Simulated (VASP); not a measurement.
A VASP calculation is set up with these files.

File POSCAR:
```
HgTe
1
    0.0000000000     3.2946000000     3.2946000000
    3.2946000000     0.0000000000     3.2946000000
    3.2946000000     3.2946000000     0.0000000000
Hg Te
1 1
Direct
 -0.0106234444   0.0106234444   0.0257997936
  0.2500000000   0.2500000000   0.2500000000
```

### INCAR
```
SYSTEM = HgTe
PREC = Accurate
ENCUT = 400
EDIFF = 1E-6
NELM = 100
ALGO = Normal
LREAL = .FALSE.
LASPH = .TRUE.
ISMEAR = 0
SIGMA = 0.05
GGA = PE
LMAXMIX = 6
LWAVE = .FALSE.
LCHARG = .FALSE.
ISIF = 3
IBRION = 3
NSW = 40
EDIFFG = -0.01
POTIM = 3.0
```

File KPOINTS:
```
Automatic mesh
0
Gamma
5 5 5
0 0 0
```

POTCAR, in this order: Hg Te (PBE.64 set). Program: vasp_std.

Output of the run:

standard output:
```
...
DAV:   8    -0.358959519606E+01    0.59593E-03   -0.10970E-02  1713   0.139E+00    0.571E-01
DAV:   9    -0.358964880710E+01   -0.53611E-04   -0.89902E-04  1953   0.372E-01    0.125E-01
DAV:  10    -0.358968343045E+01   -0.34623E-04   -0.10559E-04  1739   0.102E-01    0.537E-02
DAV:  11    -0.358970120822E+01   -0.17778E-04   -0.40542E-05  1838   0.522E-02    0.313E-02
DAV:  12    -0.358969975171E+01    0.14565E-05   -0.48441E-06  1993   0.185E-02    0.186E-02
DAV:  13    -0.358969969055E+01    0.61166E-07   -0.40990E-07  1039   0.425E-03
   1 F= -.35896997E+01 E0= -.35894854E+01  d E =-.358970E+01
quench:  g(F)=  0.101E+00 g(S)=  0.288E+00 dE (1.order)=-0.777E+00
 bond charge predicted
       N       E                     dE             d eps       ncg     rms          rms(c)
DAV:   1    -0.347810650428E+02   -0.31191E+02   -0.17775E+03  1638   0.392E+02    0.155E+02
DAV:   2    -0.115953578256E+02    0.23186E+02   -0.10864E+02  1728   0.113E+02    0.517E+01
DAV:   3    -0.627650366904E+01    0.53189E+01   -0.41745E+00  1828   0.188E+01    0.432E+01
DAV:   4    -0.290961423696E+01    0.33669E+01   -0.77877E+00  1888   0.204E+01    0.152E+01
DAV:   5    -0.285266954645E+01    0.56945E-01   -0.20073E-01  1843   0.364E+00    0.834E+00
DAV:   6    -0.284088063300E+01    0.11789E-01   -0.70809E-02  1903   0.215E+00    0.116E+00
DAV:   7    -0.284537941099E+01   -0.44988E-02   -0.14448E-02  1793   0.129E+00    0.463E-01
DAV:   8    -0.284986746940E+01   -0.44881E-02   -0.27394E-03  1888   0.347E-01    0.301E-01
DAV:   9    -0.285085298346E+01   -0.98551E-03   -0.53210E-04  1853   0.129E-01    0.867E-02
DAV:  10    -0.285102916133E+01   -0.17618E-03   -0.12857E-04  1828   0.664E-02    0.295E-02
DAV:  11    -0.285104573190E+01   -0.16571E-04   -0.15635E-05  1833   0.251E-02    0.101E-02
DAV:  12    -0.285104650259E+01   -0.77068E-06   -0.66897E-07  1401   0.670E-03
   2 F= -.28510465E+01 E0= -.28510465E+01  d E =0.738653E+00
quench:  g(F)=  0.196E+00 g(S)=  0.202E+01 dE (1.order)=-0.349E+01
 bond charge predicted
       N       E                     dE             d eps       ncg     rms          rms(c)
DAV:   1     0.286044211522E+03    0.28890E+03   -0.20955E+04  1638   0.349E+03    0.202E+03
DAV:   2     0.298048472451E+03    0.12004E+02   -0.11502E+03  2098   0.373E+02    0.185E+03
DAV:   3     0.329497606393E+03    0.31449E+02   -0.90451E+01  2018   0.112E+02    0.148E+03
DAV:   4     0.359661862668E+03    0.30164E+02   -0.90852E+01  2098   0.147E+02    0.679E+02
DAV:   5     0.365358879692E+03    0.56970E+01   -0.16836E+01  1823   0.544E+01    0.891E+01
DAV:   6     0.365494343406E+03    0.13546E+00   -0.97942E-01  2186   0.973E+00    0.913E+01
DAV:   7     0.365834367177E+03    0.34002E+00   -0.40187E-01  2067   0.836E+00    0.201E+01
DAV:   8     0.365841609710E+03    0.72425E-02   -0.60834E-02  2157   0.247E+00    0.523E+00
DAV:   9     0.365841634028E+03    0.24319E-04   -0.31526E-03  2008   0.632E-01    0.497E+00
DAV:  10     0.365841637461E+03    0.34329E-05   -0.34140E-04  2227   0.223E-01    0.734E-01
DAV:  11     0.365841673800E+03    0.36339E-04   -0.64009E-05  1998   0.996E-02    0.479E-01
DAV:  12     0.365841678702E+03    0.49016E-05   -0.16629E-05  2190   0.440E-02    0.260E-01
DAV:  13     0.365841679997E+03    0.12955E-05   -0.19864E-06  1319   0.158E-02    0.405E-02
DAV:  14     0.365841679957E+03   -0.40047E-07   -0.38170E-07   979   0.690E-03
   3 F= 0.36584168E+03 E0= 0.36584245E+03  d E =0.368693E+03
quench:  g(F)=  0.188E+06 g(S)=  0.104E+06 dE (1.order)=-0.582E+06
 bond charge predicted
       N       E                     dE             d eps       ncg     rms          rms(c)

 -----------------------------------------------------------------------------
|                     _     ____    _    _    _____     _                     |
|                    | |   |  _ \  | |  | |  / ____|   | |                    |
|                    | |   | |_) | | |  | | | |  __    | |                    |
|                    |_|   |  _ <  | |  | | | | |_ |   |_|                    |
|                     _    | |_) | | |__| | | |__| |    _                     |
|                    (_)   |____/   \____/   \_____|   (_)                    |
|                                                                             |
|                                                                             |
|     internal ERROR SETYLM_AUG: -18 58 3402 42 -19 57 57                     |
|                                                                             |
|     If you are not a developer, you should not encounter this problem.      |
|     Please submit a bug report.                                             |
|                                                                             |
 -----------------------------------------------------------------------------
```

**Question.** Read input and log: which fault does this run have?
(A) ICHARG = 11 asks for a fixed density, but there is no CHGCAR
(B) POTIM is too large for the ionic optimiser
(C) LEPSILON was set with a meta-GGA
(D) NSW is too small for the relaxation to finish

**Answer.** B, POTIM is too large for the ionic optimiser. VASP stops with an error: internal ERROR SETYLM_AUG: -18 58 3402 42 -19 57 57 If you are not a developer, you should not encounter this problem. Please submit a bug report.

To mend it, set IBRION = 2, remove POTIM.

The mended run (PBE GGA, plane waves, VASP's PBE PAW potentials (set 64)) converges, and its OSZICAR ends with
```
   9 F= -.36245291E+01 E0= -.36242218E+01  d E =-.358027E-03
```

The compound is HgTe in the zinc blende structure. In the starting cell atoms are displaced from their ideal sites.
